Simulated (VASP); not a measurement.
VASP ran on this input.

### INCAR
```
SYSTEM = CaO
PREC = Accurate
ENCUT = 520
EDIFF = 1E-6
NELM = 100
ALGO = Normal
LREAL = .FALSE.
LASPH = .TRUE.
ISMEAR = 0
SIGMA = 0.05
GGA = PE
LWAVE = .FALSE.
LCHARG = .FALSE.
ISIF = 2
```

KPOINTS:
```
Automatic mesh
0
Gamma
7 7 7
0 0 0
```

### POSCAR
```
CaO
1
    0.0000000000     2.4531000000     2.4531000000
    2.4531000000     0.0000000000     2.4531000000
    2.4531000000     2.4531000000     0.0000000000
Ca O
1 1
Cartesian
  0.0000000000   0.0000000000   0.0000000000
  0.5000000000   0.5000000000   0.5000000000
```

POTCAR, in this order: Ca_sv O (PBE.64 set). Program: vasp_std.

The run wrote:

**standard output**
```
 POSCAR found type information on POSCAR CaO
 POSCAR found :  2 types and       2 ions
 Reading from existing POTCAR
 Reading from existing POTCAR
 LDA part: xc-table for (Slater+PW92), standard interpolation

 -----------------------------------------------------------------------------
|                                                                             |
|           W    W    AA    RRRRR   N    N  II  N    N   GGGG   !!!           |
|           W    W   A  A   R    R  NN   N  II  NN   N  G    G  !!!           |
|           W    W  A    A  R    R  N N  N  II  N N  N  G       !!!           |
|           W WW W  AAAAAA  RRRRR   N  N N  II  N  N N  G  GGG   !            |
|           WW  WW  A    A  R   R   N   NN  II  N   NN  G    G                |
|           W    W  A    A  R    R  N    N  II  N    N   GGGG   !!!           |
|                                                                             |
|     The distance between some ions is very small. Please check the          |
|     nearest-neighbor list in the OUTCAR file.                               |
|     I HOPE YOU KNOW WHAT YOU ARE DOING!                                     |
|                                                                             |
 -----------------------------------------------------------------------------

 POSCAR, INCAR and KPOINTS ok, starting setup
 WAVECAR not read
 entering main loop
       N       E                     dE             d eps       ncg     rms          rms(c)
DAV:   1     0.224153704466E+03    0.22415E+03   -0.96670E+03  1056   0.139E+03
DAV:   2     0.719899098423E+02   -0.15216E+03   -0.14376E+03  1176   0.392E+02
DAV:   3     0.624837065284E+02   -0.95062E+01   -0.94316E+01  1352   0.992E+01
DAV:   4     0.621405519532E+02   -0.34315E+00   -0.34302E+00  1372   0.169E+01
DAV:   5     0.621314359059E+02   -0.91160E-02   -0.91159E-02  1400   0.224E+00    0.169E+01
DAV:   6     0.666798890421E+02    0.45485E+01   -0.13321E+01  1244   0.426E+01    0.682E+00
DAV:   7     0.663030050989E+02   -0.37688E+00   -0.22018E+00  1564   0.137E+01    0.510E+00
DAV:   8     0.660343024375E+02   -0.26870E+00   -0.33243E-01  1696   0.509E+00    0.399E+00
DAV:   9     0.658147024396E+02   -0.21960E+00   -0.81130E-01  1712   0.998E+00    0.601E-01
DAV:  10     0.658125911364E+02   -0.21113E-02   -0.73316E-02  1768   0.282E+00    0.249E-01
DAV:  11     0.658127497045E+02    0.15857E-03   -0.47366E-03  1224   0.731E-01    0.107E-01
DAV:  12     0.658127458845E+02   -0.38200E-05   -0.36869E-04  1260   0.257E-01    0.482E-02
DAV:  13     0.658127416256E+02   -0.42589E-05   -0.68282E-05  1360   0.118E-01    0.780E-03
DAV:  14     0.658127407924E+02   -0.83321E-06   -0.61446E-06  1240   0.292E-02
   1 F= 0.65812741E+02 E0= 0.65812771E+02  d E =-.611480E-04
```

### OUTCAR
```
------------------------ aborting loop because EDIFF is reached ----------------------------------------
  FORCE on cell =-STRESS in cart. coord.  units (eV):
  Direction    XX          YY          ZZ          XY          YZ          ZX
  --------------------------------------------------------------------------------------
  Total       92.3796201     92.3796201     92.3796201     91.0662978     91.0662978     91.0662978
  in kB     5013.1534845   5013.1534845   5013.1534845   4941.8835814   4941.8835814   4941.8835814
  external PRESSURE =    5013.1534845 kB  Pullay stress =       0.0000000 kB
  volume of cell :       29.52
      direct lattice vectors                 reciprocal lattice vectors
     0.000000000  2.453100000  2.453100000    -0.203823733  0.203823733  0.203823733
     2.453100000  0.000000000  2.453100000     0.203823733 -0.203823733  0.203823733
     2.453100000  2.453100000  0.000000000     0.203823733  0.203823733 -0.203823733
  FREE ENERGIE OF THE ION-ELECTRON SYSTEM (eV)
  ---------------------------------------------------
  free  energy   TOTEN  =        65.8127407924 eV

  energy  without entropy=       65.8128019404  energy(sigma->0) =       65.81277137
```
(Selected blocks of OUTCAR.)

Question: Read the log: what went wrong, and how is it fixed?

Answer: The cause: fractional coordinates stand under the word Cartesian. The run ends without an error. Against the sound run, the energy per atom (σ→0) goes up by 39.302 eV/atom; the pressure increases by 505.30 GPa; the band gap falls by 3.55 eV. To mend it, correct POSCAR.
POSCAR:
```
CaO
1
    0.0000000000     2.4531000000     2.4531000000
    2.4531000000     0.0000000000     2.4531000000
    2.4531000000     2.4531000000     0.0000000000
Ca O
1 1
Direct
  0.0000000000   0.0000000000   0.0000000000
  0.5000000000   0.5000000000   0.5000000000
```
The mended run (PBE GGA, plane waves, VASP's PBE PAW potentials (set 64)) converges, and its OSZICAR ends with
```
   1 F= -.12791562E+02 E0= -.12791562E+02  d E =-.668360E-15
```

The compound is CaO in the rock salt structure. The cell was not relaxed at this level, atoms are displaced from their ideal sites.
